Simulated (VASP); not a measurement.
# Li2AlPtC (a cell with a defect) in VASP: notebook

One crystal, Li2AlPtC (a cell with a defect), is run at these levels: PBE; tasks: single point.

Everything below comes from runs of VASP 6.6.1. Logs are shortened: lines on timing, memory, paths and dates and some standing lists are left out, and cuts for length are marked.

## 1. Starting point

The cell holds a defect, 5 atoms: a = 4.427 Å, b = 4.485 Å, c = 4.603 Å, α = 61.67°, β = 60.76°, γ = 59.71°.

The cell was built by a generator and needn't be a form met in nature.

## 2. Single point, PBE

File INCAR:

```
ALGO = Normal
EDIFF = 1E-6
ENCUT = 520
GGA = PE
ISIF = 2
ISMEAR = 1
LASPH = True
LCHARG = False
LREAL = False
LWAVE = False
NBANDS = 20
NELM = 100
PREC = Accurate
SIGMA = 0.15
```

File KPOINTS:

```
k-points
0
Gamma
  4 4 4
```

File POSCAR:

```
Li2AlPtC
1.0
    0.0292970000      3.1248980000      3.1349750000
    3.1549330000     -0.0237590000      3.1880320000
    3.2420730000      3.2650940000     -0.1108990000
Al Li Pt C
1 2 1 1
Direct
    0.8909125053      0.9986129327      0.0411493019
    0.5427647891      0.5874636175      0.4128698727
    0.2976443882      0.2060361007      0.3335232794
    0.7650741148      0.7701282838      0.6966864987
    0.3400571254      0.2374577303      0.8536905606
```

Potentials or basis: VASP PAW PBE potentials, release 64 (Al, Li_sv, Pt, C).

Run with:

```sh
> cat potpaw_PBE.64/Al/POTCAR potpaw_PBE.64/Li_sv/POTCAR potpaw_PBE.64/Pt/POTCAR potpaw_PBE.64/C/POTCAR > POTCAR
> mpirun -np 1 vasp_std > vasp.out
```

OUTCAR:

```text
EDIFF = 1E-6
   ENCUT = 520
   GGA = PE
   ISIF = 2
   ISMEAR = 1
   LASPH = True
   LREAL = False
   NELM = 100
   PREC = Accurate

 ion  position               nearest neighbor table
   1  0.891  0.999  0.041-   3 2.20   5 2.33   2 2.45   5 2.53   4 2.54   4 2.62   3 2.79   4 2.92
                             4 3.18
   2  0.543  0.587  0.413-   5 2.00   3 2.32   1 2.45   4 2.54   4 2.75   4 2.83   4 3.03
   3  0.298  0.206  0.334-   5 2.06   1 2.20   2 2.32   4 2.66   1 2.79   4 2.98
   4  0.765  0.770  0.697-   5 2.14   2 2.54   1 2.54   5 2.59   1 2.62   3 2.66   2 2.75   2 2.83
                             1 2.92   3 2.98   2 3.03   1 3.18
   5  0.340  0.237  0.854-   2 2.00   3 2.06   4 2.14   1 2.33   1 2.53   4 2.59

  Warning from LATTYP: Got some problem with cell dimensions!
  Tried to take original basis but could not verify dimensions!
  LATTYP: Found a triclinic cell.
 ALAT       =     7.6448038627
 B/A-ratio  =     0.5803866665
 C/A-ratio  =     0.6020595195
 COS(alpha) =     0.0074923140
 COS(beta)  =     0.2871413729
 COS(gamma) =     0.8628587795

  Lattice vectors:

 A1 = (   3.0963390000,  -6.2735550000,  -3.0819180000)
 A2 = (   3.1256360000,  -3.1486570000,   0.0530570000)
 A3 = (  -3.2420730000,  -3.2650940000,   0.1108990000)

Analysis of symmetry for initial positions (statically):
=====================================================================
 Subroutine PRICEL returns:
 Original cell was already a primitive cell.

 Routine SETGRP: Setting up the symmetry group for a
 triclinic supercell.

 Subroutine GETGRP returns: Found  1 space group operations
 (whereof  1 operations were pure point group operations)
 out of a pool of  2 trial point group operations.

The static configuration has the point symmetry C_1 .

Analysis of symmetry for dynamics (positions and initial velocities):
=====================================================================
 Subroutine PRICEL returns:
 Original cell was already a primitive cell.

 Routine SETGRP: Setting up the symmetry group for a
 triclinic supercell.

 Subroutine GETGRP returns: Found  1 space group operations
 (whereof  1 operations were pure point group operations)
 out of a pool of  2 trial point group operations.

The dynamic configuration has the point symmetry C_1 .

 Subroutine INISYM returns: Found  1 space group operations
 (whereof  1 operations are pure point group operations),
 and found     1 'primitive' translations

----------------------------------------------------------------------------------------

                                     Primitive cell

  volume of cell :      65.6222

  direct lattice vectors                    reciprocal lattice vectors
     0.029297000  3.124898000  3.134975000    -0.158583329  0.162836798  0.158150426
     3.154933000 -0.023759000  3.188032000     0.161264537 -0.154933308  0.152928242
     3.242073000  3.265094000 -0.110899000     0.152947576  0.149297556 -0.150246984

  length of vectors
     4.426501336  4.485277556  4.602626941     0.276904410  0.270919966  0.261260172

  position of ions in fractional coordinates (direct lattice)
     0.890912505  0.998612933  0.041149302
     0.542764789  0.587463617  0.412869873
     0.297644388  0.206036101  0.333523279
     0.765074115  0.770128284  0.696686499
     0.340057125  0.237457730  0.853690561

  ion indices of the primitive-cell ions
   primitive index   ion index
                 1           1
                 2           2
                 3           3
                 4           4
                 5           5

----------------------------------------------------------------------------------------

 KPOINTS: k-points

Automatic generation of k-mesh.
 Grid dimensions read from file:
 generate k-points for:    4    4    4

 Generating k-lattice:

  Cartesian coordinates                     Fractional coordinates (reciprocal lattice)
    -0.039645832  0.040709200  0.039537606     0.250000000 -0.000000000  0.000000000
     0.040316134 -0.038733327  0.038232061     0.000000000  0.250000000  0.000000000
     0.038236894  0.037324389 -0.037561746     0.000000000  0.000000000  0.250000000

  Length of vectors
     0.069226102  0.067729991  0.065315043

  Shift w.r.t. Gamma in fractional coordinates (k-lattice)
     0.000000000  0.000000000  0.000000000

 Subroutine IBZKPT returns following result:
 ===========================================

 Found     36 irreducible k-points:

 Following reciprocal coordinates:
            Coordinates               Weight
  0.000000  0.000000  0.000000      1.000000
  0.250000  0.000000  0.000000      2.000000
  0.500000  0.000000  0.000000      1.000000
  0.000000  0.250000 -0.000000      2.000000
  0.250000  0.250000 -0.000000      2.000000
  0.500000  0.250000  0.000000      2.000000
[... 16 lines left out ...]
  0.000000 -0.250000  0.250000      2.000000
  0.250000 -0.250000  0.250000      2.000000
 [... further k-points ...]
   k-points           NKPTS =     36   k-points in BZ     NKDIM =     36   number of bands    NBANDS=     20
   number of dos      NEDOS =    301   number of ions     NIONS =      5
   total plane-waves  NPLWV =  46656
   dimension x,y,z NGX =    36 NGY =   36 NGZ =   36
   dimension x,y,z NGXF=    72 NGYF=   72 NGZF=   72
   ions per type =               1   2   1   1
   NGX,Y,Z   is equivalent  to a cutoff of  13.52, 13.34, 13.00 a.u.
   NGXF,Y,Z  is equivalent  to a cutoff of  27.04, 26.69, 26.01 a.u.
 SYSTEM =  unknown system
   PREC   = accura    normal or accurate (medium, high low for compatibility)
   ISTART =      0    job   : 0-new  1-cont  2-samecut
   ICHARG =      2    charge: 1-file 2-atom 10-const
   ISPIN  =      1    spin polarized calculation?
   LNONCOLLINEAR =      F non collinear calculations
   LSORBIT =      F    spin-orbit coupling
   LASPH  =      T    aspherical Exc in radial PAW
   ENCUT  =  520.0 eV  38.22 Ry    6.18 a.u.   8.23  8.34  8.56*2*pi/ulx,y,z
   NELM   =    100;   NELMIN=  2; NELMDL= -5     # of ELM steps
   EDIFF  = 0.1E-05   stopping-criterion for ELM
   LREAL  =      F    real-space projection
   EDIFFG = 0.1E-04   stopping-criterion for IOM
   NSW    =      0    number of steps for IOM
   IBRION =     -1    ionic relax: 0-MD 1-quasi-New 2-CG
   NFREE  =      0    steps in history (QN), initial steepest desc. (CG)
   ISIF   =      2    stress and relaxation
   ISYM   =      2    0-nonsym 1-usesym 2-fastsym
   POTIM  = 0.5000    time-step for ionic-motion
   TEBEG  =    0.0;   TEEND  =   0.0 temperature during run
   PSTRESS=    0.0 pullay stress
   NELECT =      23.0000    total number of electrons
   NUPDOWN=      -1.0000    fix difference up-down
   EMIN   =  10.00;   EMAX   =-10.00  energy-range for DOS
   EFERMI =   0.00;   METHOD = LEGACY
   ISMEAR =     1;   SIGMA  =   0.15  broadening in eV -4-tet -1-fermi 0-gaus
   EFERMI_NEDOS =   21; number of points for ismear=-14 and -15
   IALGO  =     38    algorithm
   IMIX   =      4    mixing-type and parameters
     AMIX     =   0.40;   BMIX     =  1.00
     AMIX_MAG =   1.60;   BMIX_MAG =  1.00
  volume/ion in A,a.u.               =      13.12        88.57
  Fermi-wavevector in a.u.,A,eV,Ry     =   1.154252  2.181219 18.126998  1.332297
  Thomas-Fermi vector in A             =   2.290889
   LORBIT       =      0    0 simple, 1 ext, 2 COOP (PROOUT), +10 PAW based schemes
   GGA     = PE    functional components
   LHFCALC =     F    Hartree Fock is set to
   AEXX    =    0.0000 exact exchange contribution
   IVDW    =     0    specifies the selected vdW correction
   LEPSILON=     F    determine dielectric tensor
   LRPA    =     F    only Hartree local field effects (RPA)
 non-spin polarized calculation
 Methfessel and Paxton  Order N= 1 SIGMA  =   0.15
  energy-cutoff  :      520.00
  volume of cell :       65.62
 maximum number of plane-waves:      1782
 NGX is ok and might be reduce to    36
   NGX = 17   NGY = 17   NGZ = 17

 number of electron      23.0000002 magnetization

 Free energy of the ion-electron system (eV)
  ---------------------------------------------------
  ext. energy  EPLUGINS =         0.00000000
  ---------------------------------------------------
  free energy    TOTEN  =       -21.64875971 eV

  energy without entropy =      -21.64700242  energy(sigma->0) =      -21.64817395

 E-fermi :   5.7668     XC(G=0): -10.3335

 val. band max:        5.7432317637   @ k =  -0.2500   0.0000   0.2500
 cond. band min:       5.8563016015   @ k =  -0.2500   0.2500   0.5000
 fundamental gap:      0.1130698378
 Fermi energy:         5.7667763966

 k-point     1 :       0.0000    0.0000    0.0000
  band No.  band energies     occupation
      1     -40.0660      2.00000
      2     -39.6588      2.00000
      3      -5.3779      2.00000
      4      -0.1178      2.00000
      5       1.2178      2.00000
      6       1.6785      2.00000
[... 12 lines left out ...]
     19      11.9141      0.00000
     20      13.3938      0.00000

 k-point     2 :       0.2500    0.0000    0.0000
  band No.  band energies     occupation
      1     -40.0652      2.00000
      2     -39.6594      2.00000
      3      -4.9310      2.00000
      4      -0.6839      2.00000
      5       1.0167      2.00000
      6       1.5551      2.00000
[... 12 lines left out ...]
     19      13.3238      0.00000
     20      14.2438      0.00000
[... 465 lines left out ...]
      3      -4.8570      2.00000
      4       0.0337      2.00000
      5       0.9593      2.00000
      6       1.6561      2.00000
[... 12 lines left out ...]
     19      14.0272      0.00000
     20      16.0273      0.00000

 k-point    24 :       0.2500   -0.2500    0.2500
  band No.  band energies     occupation
      1     -40.0636      2.00000
      2     -39.6608      2.00000
      3      -4.4633      2.00000
      4      -0.4176      2.00000
      5       0.7004      2.00000
      6       1.5564      2.00000
[... 12 lines left out ...]
     19      14.4399      0.00000
     20      15.5990      0.00000

 [... further k-points ...]

------------------------ aborting loop because EDIFF is reached ----------------------------------------

  FORCE on cell =-STRESS in cart. coord.  units (eV):
  Direction    XX          YY          ZZ          XY          YZ          ZX
  --------------------------------------------------------------------------------------
  -------------------------------------------------------------------------------------
  Total       -0.0939405     -6.0839712      1.1983919     -0.2465899     -0.2076475     -1.9685826
  in kB       -2.2935732   -148.5411720     29.2589387     -6.0205342     -5.0697490    -48.0632739
  external PRESSURE =     -40.5252688 kB  Pullay stress =       0.0000000 kB

 VOLUME and BASIS-vectors are now :
 -----------------------------------------------------------------------------
  energy-cutoff  :      520.00
  volume of cell :       65.62
      direct lattice vectors                 reciprocal lattice vectors
     0.029297000  3.124898000  3.134975000    -0.158583329  0.162836798  0.158150426
     3.154933000 -0.023759000  3.188032000     0.161264537 -0.154933308  0.152928242
     3.242073000  3.265094000 -0.110899000     0.152947576  0.149297556 -0.150246984

 POSITION                                       TOTAL-FORCE (eV/Angst)
 -----------------------------------------------------------------------------------
      3.31007      2.89464      5.97203        -0.940484      0.752198      2.805625
      3.20786      3.03019      3.52862        -0.492643     -0.146198     -0.784213
      1.74006      2.01420      1.55297         1.937758     -0.941247     -0.807563
      4.71083      4.64723      4.77642         0.386021      0.698229      0.358776
      3.52685      3.84438      1.72842        -0.890651     -0.362982     -1.572625
 -----------------------------------------------------------------------------------
    total drift:                                0.000285      0.000354     -0.000419

  FREE ENERGIE OF THE ION-ELECTRON SYSTEM (eV)
  ---------------------------------------------------
  free  energy   TOTEN  =       -21.6487597083 eV

  energy  without entropy=      -21.6470024232  energy(sigma->0) =      -21.64817395
```

Run time: 23 s. Hardware: 1 thread of Intel Xeon 6975P-C (Granite Rapids), shared host; peak memory 0.23 GiB.

Results:

| Item | Value |
| --- | --- |
| Free energy | -21.6488 eV |
| Largest force | 3.053 eV/Å |
| Band gap on the k mesh | none (metal or under the smearing width) |

Forces on the atoms (eV/Å):
```
Al  -0.940  0.752  2.806
Li  -0.493 -0.146 -0.784
Li   1.938 -0.941 -0.808
Pt   0.386  0.698  0.359
C   -0.891 -0.363 -1.573
```

Levels at points of the mesh, in eV from the Fermi level:
```csv
k point,band 8,band 9,band 10,band 11,band 12,band 13,band 14,band 15,band 16,band 17
"(0.00, 0.00, 0.00)",-3.23,-2.70,-1.03,-0.64,0.68,2.87,3.18,4.31,4.52,5.04
"(0.50, 0.00, 0.00)",-3.08,-2.66,-1.82,-0.47,0.25,1.13,3.17,4.00,4.57,7.09
"(0.00, 0.50, 0.00)",-3.38,-2.89,-1.85,-0.50,-0.39,0.96,3.01,3.57,5.39,7.20
"(0.50, 0.50, 0.00)",-2.99,-2.84,-2.57,-2.09,0.65,0.84,2.84,4.74,5.38,7.28
"(0.00, 0.00, 0.50)",-3.15,-2.81,-1.79,-0.67,-0.19,1.35,2.73,3.07,4.40,5.89
"(0.50, 0.00, 0.50)",-3.34,-2.76,-2.70,-1.37,-0.47,0.62,3.51,4.88,5.66,6.71
"(0.00, 0.50, 0.50)",-3.52,-2.86,-2.76,-1.91,-0.72,1.29,4.39,4.65,5.08,6.82
"(0.50, 0.50, 0.50)",-3.17,-2.76,-1.79,-0.78,-0.29,1.69,2.54,3.56,4.92,5.94
```

Caveat: the k mesh is coarse (spacing up to 0.43 Å⁻¹), so the values aren't converged; the cutoff is under 1.25 times the usual one of these potentials, so pressure, stress and relaxed cells hold a basis-set (Pulay) error. The run has no spin-orbit coupling, so splittings on Pt are missing.

## 3. Single point, PBE

This run uses another cell than the first one, of 12.95 Å³/atom, 0.987 times its volume.

File INCAR:

```
ALGO = Fast ; EDIFF = 1E-6
ENCUT = 520 ; GGA = PE
ISIF = 2 ; ISMEAR = 1
LASPH = True ; LCHARG = False
LREAL = False ; LWAVE = False
NBANDS = 20 ; NELM = 100
PREC = Accurate ; SIGMA = 0.15
```

KPOINTS is that of step 2.

File POSCAR:

```
Li2AlPtC
1.0
    0.0291660000      3.1109660000      3.1209980000
    3.1408670000     -0.0236530000      3.1738180000
    3.2276180000      3.2505370000     -0.1104040000
Al Li Pt C
1 2 1 1
Direct
    0.8516608215      1.0572199571      0.0270683165
    0.5100054837      0.6206152533      0.3422698136
    0.1370505281      0.2546567144      0.4672519839
    0.7803122748      0.7531692163      0.6894140123
    0.3435577028      0.2738120073      0.8341308353
```

Potentials or basis: VASP PAW PBE potentials, release 64 (Al, Li_sv, Pt, C).

Run with:

```sh
> cat potpaw_PBE.64/Al/POTCAR potpaw_PBE.64/Li_sv/POTCAR potpaw_PBE.64/Pt/POTCAR potpaw_PBE.64/C/POTCAR > POTCAR
> mpirun -np 1 vasp_std > vasp.out
```

Run time: 45 s. Hardware: 1 thread of Intel Xeon 6975P-C (Granite Rapids), shared host; peak memory 0.24 GiB.

The run converged. Its results:

```
Free energy            : -21.4978 eV
Largest force          : 2.523 eV/Å
Band gap on the k mesh : none (metal or under the smearing width)
```

Forces in eV/Å, atoms in the order of the input:
```
Al   0.883  0.643 -0.305
Li   0.289 -0.089 -0.435
Li  -2.115 -0.770  1.139
Pt   1.363  0.167  0.968
C   -0.420  0.049 -1.367
```

Levels at points of the mesh, in eV from the Fermi level:
```tsv
k point	band 7	band 8	band 9	band 10	band 11	band 12	band 13	band 14	band 15	band 16
(0.00, 0.00, 0.00)	-3.89	-3.22	-2.50	-1.19	-0.76	0.50	2.48	3.20	4.28	4.96
(0.50, 0.00, 0.00)	-3.94	-3.05	-2.70	-2.07	-0.52	0.26	1.22	2.92	4.14	4.75
(0.00, 0.50, 0.00)	-3.62	-3.43	-3.20	-2.18	-1.13	-0.46	1.10	2.96	3.53	5.44
(0.50, 0.50, 0.00)	-3.61	-3.09	-2.86	-2.76	-1.99	0.13	1.00	3.10	4.85	5.35
(0.00, 0.00, 0.50)	-3.59	-3.35	-2.88	-1.97	-0.66	0.16	1.13	2.54	3.61	4.48
(0.50, 0.00, 0.50)	-3.83	-3.36	-2.76	-2.64	-1.63	-0.57	0.81	3.67	4.70	5.18
(0.00, 0.50, 0.50)	-3.54	-3.31	-3.09	-2.79	-1.82	-0.87	1.12	3.95	4.47	5.07
(0.50, 0.50, 0.50)	-3.43	-3.13	-2.78	-2.34	-0.88	-0.28	1.57	3.29	3.60	4.81
```

Caveat: the k mesh is coarse (spacing up to 0.44 Å⁻¹), so the values aren't converged; the cutoff is under 1.25 times the usual one of these potentials, so pressure, stress and relaxed cells hold a basis-set (Pulay) error.

(Part 1 of 2 ends here.)
